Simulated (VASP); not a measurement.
```yaml
crystal:
  lattice:
    - [5.89058, 0.00000, 0.00000]
    - [0.00000, 8.22379, 0.00000]
    - [0.00000, 0.00000, 5.77034]
  atoms:
    - { symbol: La, position: [0.95538, 0.25000, 0.01146] }
    - { symbol: La, position: [0.04462, 0.75000, 0.98854] }
    - { symbol: La, position: [0.54462, 0.75000, 0.51146] }
    - { symbol: La, position: [0.45538, 0.25000, 0.48854] }
    - { symbol: Sc, position: [0.50000, 0.00000, 0.00000] }
    - { symbol: Sc, position: [0.00000, 0.00000, 0.50000] }
    - { symbol: Sc, position: [0.00000, 0.50000, 0.50000] }
    - { symbol: Sc, position: [0.50000, 0.50000, 0.00000] }
    - { symbol: O, position: [0.53377, 0.25000, 0.89948] }
    - { symbol: O, position: [0.46623, 0.75000, 0.10052] }
    - { symbol: O, position: [0.96623, 0.75000, 0.39948] }
    - { symbol: O, position: [0.03377, 0.25000, 0.60052] }
    - { symbol: O, position: [0.29628, 0.94648, 0.70362] }
    - { symbol: O, position: [0.70372, 0.05352, 0.29638] }
    - { symbol: O, position: [0.20372, 0.05352, 0.20362] }
    - { symbol: O, position: [0.79628, 0.94648, 0.79638] }
    - { symbol: O, position: [0.79628, 0.55352, 0.79638] }
    - { symbol: O, position: [0.20372, 0.44648, 0.20362] }
    - { symbol: O, position: [0.70372, 0.44648, 0.29638] }
    - { symbol: O, position: [0.29628, 0.55352, 0.70362] }
```

These are PBE GGA, VASP's PBE PAW potentials (set 64) (plane waves; VASP) values and carry that method's errors. Settings: LREAL = Auto, 400 eV cut-off, 4×3×4 Γ-centred mesh, Gaussian smearing of 0.010 eV, potentials La Sc_sv O.

At this cut-off the stress carries a Pulay error, which pulls relaxed volumes low.

Question: Give the stress tensor in GPa (positive for a compressed cell).

Answer: 
```
-8.62   0.00   0.00
 0.00  -8.40   0.00
 0.00   0.00  -9.29
```
The pressure is its mean diagonal, -8.77 GPa.

The structure comes from a computed database's LaScO3 entry; how it stands against other phases isn't given here. The cell was not relaxed at this level.
